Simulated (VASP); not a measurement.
OSZICAR of a VASP run on OSi62:

### OSZICAR
```
       N       E                     dE             d eps       ncg     rms          rms(c)
DAV:   1    -0.390467407412E+03   -0.39047E+03   -0.12313E+01   640   0.811E+00    0.187E+01
DAV:   2    -0.390616404761E+03   -0.14900E+00   -0.58512E-01   704   0.155E+00    0.124E+01
DAV:   3    -0.390602075680E+03    0.14329E-01   -0.31315E-02   832   0.477E-01    0.745E+00
DAV:   4    -0.390597396277E+03    0.46794E-02   -0.38608E-02   688   0.373E-01    0.429E+00
DAV:   5    -0.390595784519E+03    0.16118E-02   -0.35779E-03   704   0.115E-01    0.248E+00
DAV:   6    -0.390594652627E+03    0.11319E-02   -0.16540E-03   840   0.108E-01    0.140E+00
DAV:   7    -0.390594534339E+03    0.11829E-03   -0.13628E-03   696   0.650E-02    0.804E-01
DAV:   8    -0.390594421633E+03    0.11271E-03   -0.52111E-05   656   0.269E-02    0.467E-01
DAV:   9    -0.390594400138E+03    0.21495E-04   -0.17135E-04   680   0.260E-02    0.257E-01
DAV:  10    -0.390594400230E+03   -0.91620E-07   -0.23247E-05   520   0.888E-03
   1 F= -.39059440E+03 E0= -.39059440E+03  d E =-.131277E-12  mag=     2.0000
```

Which electronic solver shows in the log?

It is blocked Davidson (ALGO = Normal, or the opening steps of other solvers). The INCAR had ALGO = Normal.

How was spin treated?

Collinear spin (ISPIN = 2): the summary line carries one mag value, 2.00 μB in the cell.

Can the final energy be trusted as converged?

Self-consistency was reached. It stopped with EDIFF = 1E-5, NELM = 50 (HSE06 screened hybrid, plane waves, VASP's PBE PAW potentials (set 64)). This is a single point with the ions held fixed, and forces of up to 0.36 eV/Å remain, so the energy is not that of a relaxed structure. The supercell is sampled at Γ alone, which is coarse: total energies, pressure and levels can be off, energies of defects by several tenths of an eV.

The cell is a supercell with a defect, built from Si (diamond): O_Si-vac_Si. The cell's shape comes from a PBE relaxation. The total moment is imposed (NUPDOWN), so this need not be the lowest spin state.
